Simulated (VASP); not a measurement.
# SrBrCl (P4/nmm) in VASP: single point with r2SCAN+rVV10

Aim: the single point of SrBrCl with r2SCAN+rVV10.

Everything below comes from runs of VASP 6.6.1. Logs are shortened: lines on timing, memory, paths and dates and some standing lists are left out, and cuts for length are marked.

**1. The cell of the first run**

The structure is tetragonal, space group P4/nmm (No. 129). Conventional cell: a = 4.658 Å, b = 4.658 Å, c = 7.742 Å, α = 90.00°, β = 90.00°, γ = 90.00°. Sr (site symmetry 4mm) has 4 Cl at 2.94 Å and 5 Br at 3.11 to 3.46 Å within 3.9 Å. Within 4.1 Å of Br (site symmetry 4mm) lie 5 Sr at 3.11 to 3.46 Å and 4 Cl at 3.67 Å and 4 Br at 3.88 Å. Cl (site symmetry -4m2) has 4 Sr at 2.94 Å and 4 Cl at 3.29 Å and 4 Br at 3.67 Å within 3.9 Å.

**2. Single point, r2SCAN+rVV10**

POSCAR reads:

```
SrBrCl
1.0
    4.6581103448      0.0000000000      0.0000000000
    0.0000000000      4.6581103448      0.0000000000
    0.0000000000      0.0000000000      7.7419217556
Sr Br Cl
2 2 2
Direct
    0.0000000000      0.5000000000      0.7684114130
    0.5000000000      0.0000000000      0.2315885870
    0.5000000000      0.0000000000      0.6330077309
    0.0000000000      0.5000000000      0.3669922691
    0.5000000000      0.5000000000      0.0000000000
    0.0000000000      0.0000000000      0.0000000000
```

INCAR.step1 reads:

```
PREC = Accurate
ENCUT = 550
ISMEAR = -1
SIGMA = 0.03
LREAL = F
LASPH = T
NELM = 120
NBANDS = 33
GGA = PE
ALGO = Normal
EDIFF = 1E-5
LWAVE = T
LCHARG = F
GGA_COMPAT = F
```

INCAR.step2 reads:

```
PREC = Accurate
ENCUT = 550
EDIFF = 1E-6
ISMEAR = -1
SIGMA = 0.03
LREAL = F
LASPH = T
NELM = 120
ALGO = Normal
ISIF = 2
LWAVE = F
LCHARG = F
METAGGA = R2SCAN
LMIXTAU = T
LUSE_VDW = T
IVDW_NL = 2
BPARAM = 11.95
CPARAM = 0.0093
NBANDS = 33
ISTART = 1
GGA_COMPAT = F
```

KPOINTS reads:

```
Automatic mesh
0
Gamma
  6 6 4
```

Potentials or basis: VASP PAW PBE potentials, release 64 (Sr_sv, Br, Cl).

Started as:

```
cat potpaw_PBE.64/Sr_sv/POTCAR potpaw_PBE.64/Br/POTCAR potpaw_PBE.64/Cl/POTCAR > POTCAR
cp INCAR.step1 INCAR
mpirun -np 1 vasp_std > vasp.out
cp INCAR.step2 INCAR
mpirun -np 1 vasp_std > vasp.out
```

OUTCAR:

```text
PREC = Accurate
   ENCUT = 550
   EDIFF = 1E-6
   ISMEAR = -1
   LREAL = F
   LASPH = T
   NELM = 120
   ISIF = 2
   METAGGA = R2SCAN
   IVDW_NL = 2
   BPARAM = 11.95
   ISTART = 1

 ion  position               nearest neighbor table
   1  0.000  0.500  0.768-   5 2.94   6 2.94   6 2.94   5 2.94   4 3.11   3 3.46   3 3.46   3 3.46
                             3 3.46   2 4.87   2 4.87   2 4.87   2 4.87
   2  0.500  0.000  0.232-   5 2.94   6 2.94   5 2.94   6 2.94   3 3.11   4 3.46   4 3.46   4 3.46
                             4 3.46   1 4.87   1 4.87   1 4.87   1 4.87
   3  0.500  0.000  0.633-   2 3.11   1 3.46   1 3.46   1 3.46   1 3.46
   4  0.000  0.500  0.367-   1 3.11   2 3.46   2 3.46   2 3.46   2 3.46
   5  0.500  0.500  0.000-   1 2.94   2 2.94   2 2.94   1 2.94
   6  0.000  0.000  0.000-   1 2.94   2 2.94   1 2.94   2 2.94

  LATTYP: Found a simple tetragonal cell.
 ALAT       =     4.6581103448
 C/A-ratio  =     1.6620305623

  Lattice vectors:

 A1 = (   4.6581103448,   0.0000000000,   0.0000000000)
 A2 = (   0.0000000000,   4.6581103448,   0.0000000000)
 A3 = (   0.0000000000,   0.0000000000,   7.7419217556)

Analysis of symmetry for initial positions (statically):
=====================================================================
 Subroutine PRICEL returns:
 Original cell was already a primitive cell.

 Routine SETGRP: Setting up the symmetry group for a
 simple tetragonal supercell.

 Subroutine GETGRP returns: Found 16 space group operations
 (whereof  8 operations were pure point group operations)
 out of a pool of 16 trial point group operations.

The static configuration has the point symmetry D_2d.
 The point group associated with its full space group is D_4h.

Analysis of symmetry for dynamics (positions and initial velocities):
=====================================================================
 Subroutine PRICEL returns:
 Original cell was already a primitive cell.

 Routine SETGRP: Setting up the symmetry group for a
 simple tetragonal supercell.

 Subroutine GETGRP returns: Found 16 space group operations
 (whereof  8 operations were pure point group operations)
 out of a pool of 16 trial point group operations.

The dynamic configuration has the point symmetry D_2d.
 The point group associated with its full space group is D_4h.

 Subroutine INISYM returns: Found 16 space group operations
 (whereof  8 operations are pure point group operations),
 and found     1 'primitive' translations

----------------------------------------------------------------------------------------

                                     Primitive cell

  volume of cell :     167.9842

  direct lattice vectors                    reciprocal lattice vectors
     4.658110345  0.000000000  0.000000000     0.214679328  0.000000000  0.000000000
     0.000000000  4.658110345  0.000000000     0.000000000  0.214679328  0.000000000
     0.000000000  0.000000000  7.741921756     0.000000000  0.000000000  0.129166896

  length of vectors
     4.658110345  4.658110345  7.741921756     0.214679328  0.214679328  0.129166896

  position of ions in fractional coordinates (direct lattice)
     0.000000000  0.500000000  0.768411413
     0.500000000  0.000000000  0.231588587
     0.500000000  0.000000000  0.633007731
     0.000000000  0.500000000  0.366992269
     0.500000000  0.500000000  0.000000000
     0.000000000  0.000000000  0.000000000

  ion indices of the primitive-cell ions
   primitive index   ion index
                 1           1
                 2           2
                 3           3
                 4           4
                 5           5
                 6           6

----------------------------------------------------------------------------------------

 KPOINTS: Automatic mesh

Automatic generation of k-mesh.
 Grid dimensions read from file:
 generate k-points for:    6    6    4

 Generating k-lattice:

  Cartesian coordinates                     Fractional coordinates (reciprocal lattice)
     0.035779888  0.000000000  0.000000000     0.166666667  0.000000000  0.000000000
     0.000000000  0.035779888  0.000000000     0.000000000  0.166666667  0.000000000
     0.000000000  0.000000000  0.032291724     0.000000000  0.000000000  0.250000000

  Length of vectors
     0.035779888  0.035779888  0.032291724

  Shift w.r.t. Gamma in fractional coordinates (k-lattice)
     0.000000000  0.000000000  0.000000000

 Subroutine IBZKPT returns following result:
 ===========================================

 Found     30 irreducible k-points:

 Following reciprocal coordinates:
            Coordinates               Weight
  0.000000  0.000000  0.000000      1.000000
  0.166667  0.000000  0.000000      4.000000
  0.333333  0.000000  0.000000      4.000000
  0.500000  0.000000  0.000000      2.000000
  0.166667  0.166667  0.000000      4.000000
  0.333333  0.166667  0.000000      8.000000
[... 16 lines left out ...]
  0.333333  0.000000  0.500000      4.000000
  0.500000  0.000000  0.500000      2.000000
 [... further k-points ...]
   k-points           NKPTS =     30   k-points in BZ     NKDIM =     30   number of bands    NBANDS=     33
   number of dos      NEDOS =    301   number of ions     NIONS =      6
   total plane-waves  NPLWV =  77760
   dimension x,y,z NGX =    36 NGY =   36 NGZ =   60
   dimension x,y,z NGXF=    72 NGYF=   72 NGZF=  120
   ions per type =               2   2   2
   NGX,Y,Z   is equivalent  to a cutoff of  12.85, 12.85, 12.88 a.u.
   NGXF,Y,Z  is equivalent  to a cutoff of  25.70, 25.70, 25.77 a.u.
 SYSTEM =  unknown system
   PREC   = accura    normal or accurate (medium, high low for compatibility)
   ISTART =      1    job   : 0-new  1-cont  2-samecut
   ICHARG =      0    charge: 1-file 2-atom 10-const
   ISPIN  =      1    spin polarized calculation?
   LNONCOLLINEAR =      F non collinear calculations
   LSORBIT =      F    spin-orbit coupling
   LASPH  =      T    aspherical Exc in radial PAW
   ENCUT  =  550.0 eV  40.42 Ry    6.36 a.u.   8.91  8.91 14.80*2*pi/ulx,y,z
   NELM   =    120;   NELMIN=  2; NELMDL=  0     # of ELM steps
   EDIFF  = 0.1E-05   stopping-criterion for ELM
   LREAL  =      F    real-space projection
   EDIFFG = 0.1E-04   stopping-criterion for IOM
   NSW    =      0    number of steps for IOM
   IBRION =     -1    ionic relax: 0-MD 1-quasi-New 2-CG
   NFREE  =      0    steps in history (QN), initial steepest desc. (CG)
   ISIF   =      2    stress and relaxation
   ISYM   =      2    0-nonsym 1-usesym 2-fastsym
   POTIM  = 0.5000    time-step for ionic-motion
   TEBEG  =    0.0;   TEEND  =   0.0 temperature during run
   PSTRESS=    0.0 pullay stress
   NELECT =      48.0000    total number of electrons
   NUPDOWN=      -1.0000    fix difference up-down
   EMIN   =  10.00;   EMAX   =-10.00  energy-range for DOS
   EFERMI =   0.00;   METHOD = LEGACY
   ISMEAR =    -1;   SIGMA  =   0.03  broadening in eV -4-tet -1-fermi 0-gaus
   EFERMI_NEDOS =   21; number of points for ismear=-14 and -15
   IALGO  =     38    algorithm
   IMIX   =      4    mixing-type and parameters
     AMIX     =   0.40;   BMIX     =  1.00
     AMIX_MAG =   1.60;   BMIX_MAG =  1.00
  volume/ion in A,a.u.               =      28.00       188.94
  Fermi-wavevector in a.u.,A,eV,Ry     =   1.078282  2.037658 15.819394  1.162693
  Thomas-Fermi vector in A             =   2.214217
   LORBIT       =      0    0 simple, 1 ext, 2 COOP (PROOUT), +10 PAW based schemes
   METAGGA = R2SCAN    functional components
   LHFCALC =     F    Hartree Fock is set to
   AEXX    =    0.0000 exact exchange contribution
   IVDW_NL    =     2    kernel type
   BPARAM     =11.9500
   IVDW    =     0    specifies the selected vdW correction
   LEPSILON=     F    determine dielectric tensor
   LRPA    =     F    only Hartree local field effects (RPA)
 non-spin polarized calculation
  energy-cutoff  :      550.00
  volume of cell :      167.98
 maximum number of plane-waves:      4960
 NGX is ok and might be reduce to    36
   NGX = 17   NGY = 17   NGZ = 29

 number of electron      48.0000007 magnetization

 Free energy of the ion-electron system (eV)
  ---------------------------------------------------
  ext. energy  EPLUGINS =         0.00000000
  ---------------------------------------------------
  free energy    TOTEN  =       -83.23991251 eV

  energy without entropy =      -83.23991251  energy(sigma->0) =      -83.23991251

 E-fermi :   1.0808     XC(G=0):  -9.2585

 val. band max:        0.3427343777   @ k =   0.1667   0.1667   0.0000
 cond. band min:       5.4937998676   @ k =   0.0000   0.0000   0.0000
 fundamental gap:      5.1510654899
 Fermi energy:         1.0808343579

 k-point     1 :       0.0000    0.0000    0.0000
  band No.  band energies     occupation
      1     -33.9323      2.00000
      2     -33.9285      2.00000
      3     -15.6766      2.00000
      4     -15.3370      2.00000
      5     -15.3370      2.00000
      6     -15.3129      2.00000
[... 25 lines left out ...]
     32       8.0762      0.00000
     33       8.2329      0.00000

 k-point     2 :       0.1667    0.0000    0.0000
  band No.  band energies     occupation
      1     -33.9315      2.00000
      2     -33.9283      2.00000
      3     -15.6534      2.00000
      4     -15.3860      2.00000
      5     -15.3516      2.00000
      6     -15.3337      2.00000
[... 25 lines left out ...]
     32       7.8641      0.00000
     33       8.3171      0.00000
[... 754 lines left out ...]
     32       8.4161      0.00000
     33       8.5172      0.00000

 k-point    24 :       0.5000    0.0000    0.5000
  band No.  band energies     occupation
      1     -33.9284      2.00000
      2     -33.9284      2.00000
      3     -15.6126      2.00000
      4     -15.6126      2.00000
      5     -15.3181      2.00000
      6     -15.3181      2.00000
[... 25 lines left out ...]
     32       8.3390      0.00000
     33       9.0080      0.00000

 [... further k-points ...]

------------------------ aborting loop because EDIFF is reached ----------------------------------------

  FORCE on cell =-STRESS in cart. coord.  units (eV):
  Direction    XX          YY          ZZ          XY          YZ          ZX
  --------------------------------------------------------------------------------------
  -------------------------------------------------------------------------------------
  Total        0.1559738      0.1559738      0.2113463      0.0000000      0.0000000     -0.0000000
  in kB        1.4876270      1.4876270      2.0157512      0.0000000      0.0000000     -0.0000000
  external PRESSURE =       1.6636684 kB  Pullay stress =       0.0000000 kB

 VOLUME and BASIS-vectors are now :
 -----------------------------------------------------------------------------
  energy-cutoff  :      550.00
  volume of cell :      167.98
      direct lattice vectors                 reciprocal lattice vectors
     4.658110345  0.000000000  0.000000000     0.214679328  0.000000000  0.000000000
     0.000000000  4.658110345  0.000000000     0.000000000  0.214679328  0.000000000
     0.000000000  0.000000000  7.741921756     0.000000000  0.000000000  0.129166896

 POSITION                                       TOTAL-FORCE (eV/Angst)
 -----------------------------------------------------------------------------------
      0.00000      2.32906      5.94898         0.000000      0.000000     -0.015525
      2.32906      0.00000      1.79294         0.000000     -0.000000      0.015525
      2.32906      0.00000      4.90070         0.000000      0.000000      0.008522
      0.00000      2.32906      2.84123        -0.000000     -0.000000     -0.008522
      2.32906      2.32906      0.00000         0.000000     -0.000000      0.000000
      0.00000      0.00000      0.00000         0.000000      0.000000      0.000000
 -----------------------------------------------------------------------------------
    total drift:                                0.000000      0.000000     -0.000000

  FREE ENERGIE OF THE ION-ELECTRON SYSTEM (eV)
  ---------------------------------------------------
  free  energy   TOTEN  =       -83.2399125108 eV

  energy  without entropy=      -83.2399125108  energy(sigma->0) =      -83.23991251
```

It took 14 min on 1 thread of AMD EPYC 7R43 (Zen 3), shared host; peak memory 0.64 GiB.

What came out:

* Free energy: -83.2399 eV
* Pressure: 0.2 GPa
* Largest force: 0.016 eV/Å
* Band gap on the k mesh: 5.15 eV (least direct gap 5.18 eV)

Forces on the atoms (eV/Å):
```
Sr   0.000  0.000 -0.016
Sr   0.000  0.000  0.016
Br   0.000  0.000  0.009
Br   0.000  0.000 -0.009
Cl   0.000  0.000  0.000
Cl   0.000  0.000  0.000
```

Levels at points of the mesh, in eV from the valence-band top:
| k point | band 22 | band 23 | band 24 | band 25 | band 26 | band 27 |
| --- | --- | --- | --- | --- | --- | --- |
| (0.00, 0.00, 0.00) | -0.03 | -0.03 | -0.03 | 5.15 | 5.19 | 6.31 |
| (0.50, 0.00, 0.00) | -0.75 | -0.46 | -0.46 | 6.38 | 6.38 | 7.46 |
| (0.50, 0.50, 0.00) | -0.19 | -0.04 | -0.04 | 7.15 | 7.15 | 7.53 |
| (0.00, 0.00, 0.50) | -0.21 | -0.20 | -0.20 | 5.99 | 6.18 | 6.19 |
| (0.50, 0.00, 0.50) | -0.67 | -0.12 | -0.12 | 6.28 | 6.28 | 7.08 |
| (0.50, 0.50, 0.50) | -0.51 | -0.04 | -0.04 | 6.64 | 6.64 | 7.65 |

Caveat: the PAW data sets were made with another functional, which shifts forces and pressure a little. A k mesh can miss the band edges.
